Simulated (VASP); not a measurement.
Here is the system:

```
Yb
1.0
    0.00000     2.71147     2.71147
    2.71147     0.00000     2.71147
    2.71147     2.71147     0.00000
Yb
1
Direct
  0.00000   0.00000   0.00000
```

These are PBE GGA, VASP's PBE PAW potentials (set 64) (plane waves; VASP) values and carry that method's errors. Numerical set-up: 480 eV cut-off, 8×8×8 Γ-centred mesh, Gaussian smearing of 0.050 eV, potentials Yb_2.

The 4f electrons are frozen in the core of the lanthanide potential, so their part in the bonding is missing. In this divalent metal the 4f shell is full and carries no moment.

Stress in GPa, positive for a compressed cell; the cube axes lie along x, y and z, and the ions stay on their sites.

```tsv
strain	σxx	σyy	σzz
none	0.02	0.02	0.02
εyy = +1.5 %	-0.14	-0.33	-0.14
εxx = -1.0 %, εzz = -1.0 %	0.36	0.24	0.36
εxx = +2.0 %, εzz = +2.0 %	-0.63	-0.39	-0.63
```

Task: Fit C11 and C12 to these rows, and predict the stress for εzz = -4.0 %.

Result: Least squares on Δσ_i = −C11 ε_i − C12 (ε_j + ε_k) over all components shown gives C11 = 23 GPa and C12 = 10 GPa, and so σxx, σyy, σzz = 0.44, 0.44, 0.92 GPa. The run gave 0.53, 0.53, 0.92 GPa; the difference holds the non-linear terms and numerical noise.

Left out are shears, moved atoms, failed runs and, from the fit, strains over 2.5 %.

The compound is Yb in the fcc structure.
